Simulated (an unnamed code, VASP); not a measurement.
**AlSe: VASP beside the unnamed code**

INCAR

```
ALGO = Normal
EDIFF = 1E-6
EDIFFG = -0.01
ENCUT = 600
GGA = PE
IBRION = 2
ISIF = 3
ISMEAR = 0
LASPH = T
LCHARG = F
LREAL = F
LWAVE = F
NELM = 100
NSW = 100
PREC = Accurate
SIGMA = 0.1
```

File KPOINTS:

```
k-points
0
Gamma
  24 24 12
```

Contents of POSCAR:

```
AlSe
1.0
    2.9433064508      0.0000000000      0.0000000000
   -1.4716532254      2.5489781575      0.0000000000
    0.0000000000      0.0000000000      5.1856370440
Al Se
1 1
Direct
    0.0000000000      0.0000000000      0.0000000000
    0.0000000000      0.0000000000      0.5000000000
```

Input for the unnamed code:

```yaml
crystal:
  lattice:
    - [2.9433064508, 0.0, 0.0]
    - [-1.4716532254, 2.5489781575, 0.0]
    - [0.0, 0.0, 5.185637044]
  atoms:
    - { symbol: Al, position: [0.0, 0.0, 0.0] }
    - { symbol: Se, position: [0.0, 0.0, 0.5] }
basis:
  ecutwfc: 420
kpoints:
  mp_grid: { grid: [24, 24, 12] }
hamiltonian:
  xc: pbe
scf:
  occupations: { method: gaussian, width: 0.1 }
output:
  forces: true
  stress: true
  eigenvalues: true
  write_density: true
  write_potential: true
  elf: true
  volumetric_format: npy
relax:
  adjacent_minimum: "off"
  f_tol: 0.01
  max_steps: 80
  cell: { stress_tol: 0.05 }
```

Alike in both runs: task relaxation of cell and atoms; functional PBE; k mesh 24 × 24 × 12; occupations gaussian, width 0.1 eV; no spin polarisation.

|  | VASP | unnamed code |
| --- | --- | --- |
| version | VASP 6.6.1 | unnamed code |
| potentials or method | VASP PAW PBE potentials, release 64 (Al, Se) | scalar-relativistic, plane waves, PAW |
| plane-wave cutoff (eV) | 600 | 420 |
| valence electrons in the cell | 9 | 19 |

```csv
,VASP,unnamed code,unnamed code less VASP
"gap on the k mesh at the Fermi level, each at its own relaxed structure (eV)",none,none,-
relaxed volume (Å³/atom),19.66,19.67,+0.002
relaxed cell length with the largest relative difference (Å),5.292,5.291,-0.0016
energy change over the relaxation (meV/atom),-5,-5,+0.1
```

A gap of «none» marks a metal or a gap that the smearing closes. The two sets of potentials don't hold the same shells in valence.

Cost of the runs:

|  | VASP | unnamed code |
| --- | --- | --- |
| wall time | not given | 70 s |
| run on | 1 core | 1 thread |
| processor | Intel Xeon Platinum 8259CL (Skylake/Cascade Lake) | Arm Neoverse V1 |
| launch command | `mpirun -np 1 vasp_std > vasp.out` | `dft run input.yaml --threads 1 --pin off --max-ram 2048MiB --backend cpu --events-out ev --progress --plain --runs-dir out` |

Each time is that of a single run on a shared host, so it is rough. The unnamed code's time covers its whole relaxation, of 5 steps. The unnamed code was a development build.
